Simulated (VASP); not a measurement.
All values below come from LDA (Ceperley-Alder, Perdew-Zunger), VASP's LDA PAW potentials (set 64) (plane waves; VASP).

A VASP calculation is set up with these files.

INCAR:
```
! general
SYSTEM   = SiOs
PREC     = Accurate
ENCUT    = 300   ! plane-wave cut-off (eV)
LREAL    = .False.   ! projection in real space or not
LASPH    = .True.   ! aspherical one-centre terms

! electronic loop
EDIFF    = 1E-8   ! SCF stop (eV)
NELM     = 100
ALGO     = Normal   ! blocked Davidson
LMAXMIX  = 6

! smearing
ISMEAR   = 0
SIGMA    = 0.01   ! width (eV)

! ions
IBRION   = 8
NSW      = 1   ! most ionic steps
ISIF     = 2

! output
LWAVE    = .False.
LCHARG   = .False.

! other
LEPSILON = .True.
```

File KPOINTS:
```
Automatic mesh
0
Gamma
6 6 6
0 0 0
```

File POSCAR:
```
SiOs
4.765990
  1.0000000000   0.0000000000   0.0000000000
  0.0000000000   1.0000000000   0.0000000000
  0.0000000000   0.0000000000   1.0000000000
Si Os
4 4
Cart
  0.1647600000   0.3352400000   0.6647600000
  0.3352400000   0.6647600000   0.1647600000
  0.6647600000   0.1647600000   0.3352400000
  0.8352400000   0.8352400000   0.8352400000
  0.8771700000   0.6228300000   0.3771700000
  0.6228300000   0.3771700000   0.8771700000
  0.3771700000   0.8771700000   0.6228300000
  0.1228300000   0.1228300000   0.1228300000
```

POTCAR, in this order: Si Os (LDA.64 set). Program: vasp_std.

At this cut-off the stress carries a Pulay error, which pulls relaxed volumes low.

Problem. Estimate the energy per atom (σ→0), pressure.

Solution. 
| Item | Value |
|---|---|
| energy per atom (σ→0) | -9.696 eV/atom |
| pressure | -7.00 GPa |

The structure comes from a computed database's SiOs entry; how it stands against other phases isn't given here. The cell was not relaxed at this level. The run is one of a series of settings (EDIFF = 1E-8, IBRION = 8, LEPSILON = .TRUE., NSW = 1 against the base run), some of them coarse on purpose.
